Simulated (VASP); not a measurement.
A 63-atom supercell of Si (diamond) holds B on the Si site with a neighbouring Si vacancy in charge state +0. It is relaxed twice in PBE, with the total moment held at 1 and at 3 μB, and each energy is then computed in HSE06 at the fixed PBE geometry. These are HSE06 screened hybrid, VASP's PBE PAW potentials (set 64) (plane waves; VASP) values and carry that method's errors. Run with PREC = Normal, LREAL = Auto, ISYM = 0, EDIFF = 1E-5, 400 eV cut-off, 1×1×1 Γ-centred mesh, Gaussian smearing of 0.050 eV, potentials Si B.

The supercell is sampled at Γ alone, which is coarse: total energies, pressure and levels can be off, energies of defects by several tenths of an eV.

Question: Which spin state lies lower, and by how much?

Answer: The state with 1 μB lies lower, by 0.88 eV.

The cell is a supercell with a defect, built from Si (diamond). The cell's shape comes from a PBE relaxation.
